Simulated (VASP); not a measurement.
OSZICAR of a VASP run on Sb2Te3 (tetradymite):

### OSZICAR
```
       N       E                     dE             d eps       ncg     rms          rms(c)
DAV:   1     0.134225627162E+03    0.13423E+03   -0.99059E+03  1584   0.123E+03
DAV:   2    -0.943359212796E+01   -0.14366E+03   -0.14156E+03  2030   0.184E+02
DAV:   3    -0.201541970265E+02   -0.10721E+02   -0.10562E+02  1996   0.539E+01
DAV:   4    -0.204317413351E+02   -0.27754E+00   -0.27669E+00  2212   0.896E+00
DAV:   5    -0.204362495574E+02   -0.45082E-02   -0.45053E-02  2100   0.117E+00    0.975E+00
DAV:   6    -0.203214773761E+02    0.11477E+00   -0.34253E-01  1840   0.244E+00    0.663E+00
DAV:   7    -0.203209197799E+02    0.55760E-03   -0.16910E-01  2048   0.204E+00    0.100E+00
DAV:   8    -0.203154437550E+02    0.54760E-02   -0.33014E-02  2116   0.107E+00    0.477E-01
DAV:   9    -0.203152887863E+02    0.15497E-03   -0.49607E-03  1914   0.329E-01    0.297E-01
DAV:  10    -0.203153439724E+02   -0.55186E-04   -0.43654E-04  1838   0.126E-01    0.101E-01
DAV:  11    -0.203153294040E+02    0.14568E-04   -0.15201E-04  2140   0.705E-02    0.210E-02
DAV:  12    -0.203153320795E+02   -0.26755E-05   -0.35428E-05  2234   0.312E-02    0.195E-02
DAV:  13    -0.203153321094E+02   -0.29897E-07   -0.23739E-06  2110   0.901E-03    0.110E-02
DAV:  14    -0.203153318452E+02    0.26425E-06   -0.12610E-06  2156   0.663E-03    0.643E-03
DAV:  15    -0.203153317704E+02    0.74820E-07   -0.36271E-07  1696   0.282E-03
   1 F= -.20315332E+02 E0= -.20315332E+02  d E =0.000000E+00
```

Task: Which electronic solver shows in the log?

Result: It is blocked Davidson (ALGO = Normal, or the opening steps of other solvers). The INCAR had ALGO = Normal.

Task: Can the final energy be trusted as converged?

Result: The run converged. It stopped with EDIFF = 1E-7, NELM = 100 (PBEsol GGA, plane waves, VASP's PBE PAW potentials (set 64)). Without a dispersion term in the relaxation, distances and binding between the weakly bound layers, chains or molecules are unreliable, and so is what depends on them.

The compound is Sb2Te3 in the tetradymite structure. It was relaxed first.
